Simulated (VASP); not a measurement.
**AgSbTe$_{2}$ (space group R-3m): computed properties**

The numbers are results of LDA (Ceperley-Alder, Perdew-Zunger), VASP's LDA PAW potentials (set 64) (plane waves; VASP), not measurements.

```
Item                                                                                                     Result
----------------------------------  ---------------------------------------------------------------------------
space group                                                                                          R-3m (166)
cell                                a = 4.240 Å, b = 4.240 Å, c = 20.208 Å, α = 90.00°, β = 90.00°, γ = 120.00°
volume per atom                                                                                   26.22 Å³/atom
band gap (over mesh and band path)                                     none (metal, semimetal or under 0.01 eV)
density                                                                                              7.68 g/cm³
```

```yaml
crystal:
  lattice:
    - [2.12021, 1.22410, 6.73594]
    - [-2.12021, 1.22410, 6.73594]
    - [0.00000, -2.44820, 6.73594]
  atoms:
    - { symbol: Ag, position: [0.50000, 0.50000, 0.50000] }
    - { symbol: Sb, position: [0.00000, 0.00000, 0.00000] }
    - { symbol: Te, position: [0.24325, 0.24325, 0.24325] }
    - { symbol: Te, position: [0.75675, 0.75675, 0.75675] }
```

Unless said otherwise, spin-orbit coupling is left out, though it shifts the bands of the heavy elements here.

The structure comes from a computed database's AgSbTe2 entry (R-3m); how it stands against other phases isn't given here. It was relaxed first, which changed the volume by -9 %. Symmetry was kept, so distortions that lower it aren't found.
